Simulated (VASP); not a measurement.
A 71-atom supercell of GaN (wurtzite) holds C on the N site with a neighbouring Ga vacancy in charge state +0. It is relaxed twice: without spin polarisation (moment 0, every level shared equally by both spins, the frontier levels partly filled by the smearing) and spin-polarised with the total moment held at 2 μB. An open-shell singlet and higher moments were not tried. The numbers are results of PBE GGA, VASP's PBE PAW potentials (set 64) (plane waves; VASP), not measurements. Numerical set-up: PREC = Normal, LREAL = Auto, ISYM = 0, EDIFF = 1E-5, 400 eV cut-off, 1×1×1 Γ-centred mesh, Gaussian smearing of 0.050 eV, potentials Ga N C.

The supercell is sampled at Γ alone, which is coarse: total energies, pressure and levels can be off, energies of defects by several tenths of an eV.

**Question.** Which of these two states lies lower, and by how much?

**Answer.** The state with 2 μB lies lower, by 0.35 eV.

The cell is a supercell with a defect, built from GaN (wurtzite).
